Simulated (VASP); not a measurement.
Computed with PBE GGA, VASP's PBE PAW potentials (set 64) (plane waves; VASP 6.6.1).

Input for VASP

File POSCAR:
```
Cu(211) slab
1.0
  6.2899480672   0.0000000000   0.0000000000
  0.0000000000   2.5678602332   0.0000000000
  0.0000000000   0.0000000000  25.4672347474
Cu
14
Cartesian
  5.2416212927   0.6419650583   7.9153184284
  1.0483267745   1.9258951749   8.6565932302
  3.1449740336   0.6419650583   9.3978680320
  5.2416212927   1.9258951749  10.1391428338
  1.0483267745   0.6419650583  10.8804176356
  3.1449740336   1.9258951749  11.6216924374
  5.2416212927   0.6419650583  12.3629672392
  1.0483267745   1.9258951749  13.1042675082
  3.1449740336   0.6419650583  13.8455423100
  5.2416212927   1.9258951749  14.5868171118
  1.0483267745   0.6419650583  15.3280919136
  3.1449740336   1.9258951749  16.0693667154
  5.2416212927   0.6419650583  16.8106415172
  1.0483267745   1.9258951749  17.5519163190
```

KPOINTS:
```
kpoints
0
Gamma
5 11 1
```

**INCAR**
```
SYSTEM = Cu(211) slab
PREC = Normal; ENCUT = 400; LREAL = .False.
LASPH = .True.
EDIFF = 1E-5; NELM = 100; NELMIN = 4
ALGO = Normal; LMAXMIX = 4
ISMEAR = 1; SIGMA = 0.1
GGA = PE
IBRION = 2; NSW = 50; ISIF = 2
EDIFFG = -0.03
LWAVE = .True.; LCHARG = .False.
DIPOL = 0.5 0.5 0.5
LDIPOL = .True.; IDIPOL = 3
```

POTCAR, in this order: Cu (PBE.64 set). Program: vasp_std.

Q: What will the output report for the number of irreducible k-points (NKPTS), largest plane-wave count, number of space-group operations, FFT grid (NGX, NGY, NGZ)?

A: 
```yaml
number of irreducible k-points (NKPTS): 18
largest_plane_wave_count: 7524
number_of_space_group_operations: 4
FFT grid (NGX, NGY, NGZ): 32 × 14 × 126
```

The cell is a thin slab with vacuum, built from Cu (fcc): (211) face.
